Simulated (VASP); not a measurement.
Here is the system:

```xyz
3
Lattice="1.8425 -3.1913 0.0000 1.8425 3.1913 0.0000 0.0000 0.0000 6.6226" Properties=species:S:1:pos:R:3 pbc="T T T"
Hf     0.0000     0.0000     0.0000
S      1.8425     1.0638     1.4565
S      1.8425    -1.0638     5.1661
```

These are PBE GGA, VASP's PBE PAW potentials (set 64) (plane waves; VASP) values and carry that method's errors. Settings: 480 eV cut-off, 6×6×4 Γ-centred mesh, Gaussian smearing of 0.050 eV, potentials Hf_pv S.

Without a dispersion term in the relaxation, distances and binding between the weakly bound layers, chains or molecules are unreliable, and so is what depends on them.

### Question
Give the stress tensor in GPa (positive for a compressed cell).

### Answer

```
-2.65   0.00   0.00
 0.00  -2.65   0.00
 0.00   0.00  -2.08
```
The pressure is its mean diagonal, -2.46 GPa.

The compound is HfS2 in the 1T layered structure. This cell was strained or had an atom moved on purpose.
